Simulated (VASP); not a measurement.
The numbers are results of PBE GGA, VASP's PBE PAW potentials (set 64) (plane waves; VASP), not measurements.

VASP ran on this input.

### KPOINTS
```
Automatic
0
gamma
12 12 12
```

File POSCAR:
```
Sn
5.7270
 -0.5000000000   0.4961033700   0.2792559804
  0.5000000000  -0.4961033700   0.2792559804
  0.5000000000   0.4961033700  -0.2792559804
Sn
2
Cartesian
  0.5000000000   0.0000000000   0.1396279902
  0.0056100000  -0.0000000000   0.0000000000
```

INCAR:
```
SYSTEM = Sn
PREC = Accurate; ENCUT = 400; LREAL = .False.
LASPH = .True.
EDIFF = 1E-6; NELM = 100; ALGO = Normal
LMAXMIX = 4
ISMEAR = -4
GGA = PE
ISIF = 2
LWAVE = .False.; LCHARG = .False.
```

POTCAR, in this order: Sn_d (PBE.64 set). Program: vasp_std.

Output

**OSZICAR**
```
       N       E                     dE             d eps       ncg     rms          rms(c)
DAV:   1     0.187176094405E+03    0.18718E+03   -0.13145E+04 17226   0.213E+03
DAV:   2     0.875756951848E+01   -0.17842E+03   -0.17652E+03 17198   0.409E+02
DAV:   3    -0.700060634494E+01   -0.15758E+02   -0.15617E+02 19824   0.130E+02
DAV:   4    -0.743827186383E+01   -0.43767E+00   -0.43685E+00 19612   0.239E+01
DAV:   5    -0.745467402676E+01   -0.16402E-01   -0.16401E-01 23108   0.411E+00    0.260E+00
DAV:   6    -0.743441047708E+01    0.20264E-01   -0.34501E-02 22440   0.300E+00    0.146E+00
DAV:   7    -0.742801087198E+01    0.63996E-02   -0.23807E-02 22246   0.242E+00    0.168E-01
DAV:   8    -0.742791754856E+01    0.93323E-04   -0.25312E-03 19754   0.740E-01    0.323E-02
DAV:   9    -0.742792774705E+01   -0.10198E-04   -0.73945E-05 21418   0.933E-02    0.144E-02
DAV:  10    -0.742792521329E+01    0.25338E-05   -0.85253E-06 20912   0.392E-02    0.299E-03
DAV:  11    -0.742792518438E+01    0.28906E-07   -0.46251E-07  9362   0.102E-02
   1 F= -.74279252E+01 E0= -.74279252E+01  d E =0.000000E+00
```

OUTCAR:
```
------------------------ aborting loop because EDIFF is reached ----------------------------------------
  FORCE on cell =-STRESS in cart. coord.  units (eV):
  Direction    XX          YY          ZZ          XY          YZ          ZX
  --------------------------------------------------------------------------------------
  Total        1.9064565      2.1823267      1.2374100      0.0000000      0.0000000      0.1064070
  in kB       58.6882669     67.1806395     38.0923714      0.0000000      0.0000000      3.2756271
  external PRESSURE =      54.6537593 kB  Pullay stress =       0.0000000 kB
  volume of cell :       52.05
      direct lattice vectors                 reciprocal lattice vectors
    -2.863500000  2.841184000  1.599299000     0.000000000  0.175982970  0.312636974
     2.863500000 -2.841184000  1.599299000     0.174611489  0.000000000  0.312636974
     2.863500000  2.841184000 -1.599299000     0.174611489  0.175982970  0.000000000
 POSITION                                       TOTAL-FORCE (eV/Angst)
 -----------------------------------------------------------------------------------
      2.86350      0.00000      0.79965         0.133497      0.000000     -0.023443
      0.03213      0.00000      0.00000        -0.133497      0.000000      0.023443
 -----------------------------------------------------------------------------------
    total drift:                                0.000183      0.000002      0.000001
  FREE ENERGIE OF THE ION-ELECTRON SYSTEM (eV)
  ---------------------------------------------------
  free  energy   TOTEN  =        -7.4279251844 eV

  energy  without entropy=       -7.4279251844  energy(sigma->0) =       -7.42792518
```
(Selected blocks of OUTCAR.)

The crystal is Sn in a distorted beta structure: the cell is strained so that its two long axes differ, and an atom is moved slightly off its ideal site, which lowers the symmetry to C2/m. The cell was not relaxed at this level. VASP warns that forces and stress are inaccurate with the tetrahedron method in metals such as this one. The run is one of a series of settings (ISMEAR = -4, SIGMA removed against the base run), some of them coarse on purpose.
